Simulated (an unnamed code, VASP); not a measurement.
# Ga2SbAs: VASP beside the unnamed code

```
As Sb Ga
1.0
     4.31040    0.00000    0.00000
    -2.15520    3.73292    0.00000
     0.00000    0.00000    7.10885
As Sb Ga
1 1 2
Direct
  0.66667 0.33333 0.99783
  0.33333 0.66667 0.50059
  0.66667 0.33333 0.63962
  0.33333 0.66667 0.11197
```

Change from the starting cell: hydrostatic strain +3.5%.

Alike in both runs: task single point; functional PBE; k mesh 12 × 12 × 4; occupations fermi-dirac, width 0.02 eV; no spin polarisation.

|  | VASP | unnamed code |
| --- | --- | --- |
| version | VASP 6.6.1 | unnamed code |
| potentials or method | VASP PAW PBE potentials, release 64 (As, Sb, Ga_d) | plane waves, PAW |
| plane-wave cutoff (eV) | 520 | 420 |
| valence electrons in the cell | 36 | 56 |

|  | VASP | unnamed code | unnamed code less VASP |
| --- | --- | --- | --- |
| pressure (GPa) | -2.7 | -2.8 | -0.09 |
| largest component of the traceless stress (GPa) | 0.07 | 0.08 | +0.005 |
| rms of the force components (eV/Å) | 0.018 | 0.017 | -0.0008 |

Atom by atom the forces differ by 0.001 eV/Å (rms over components). The two sets of potentials don't hold the same shells in valence.

Spin-orbit coupling is left out, which matters for the levels of Sb.

How long it took:

- unnamed code: 4.1 s of wall time on 4 threads (processor not recorded), started by `dft run input.yaml --threads 4 --pin off --max-ram 3686MiB --backend cpu --events-out ev --progress --plain --runs-dir out`.

Each run was timed once on a shared host, so it is rough. A run may also have computed things that aren't shown. The unnamed code was a development build.
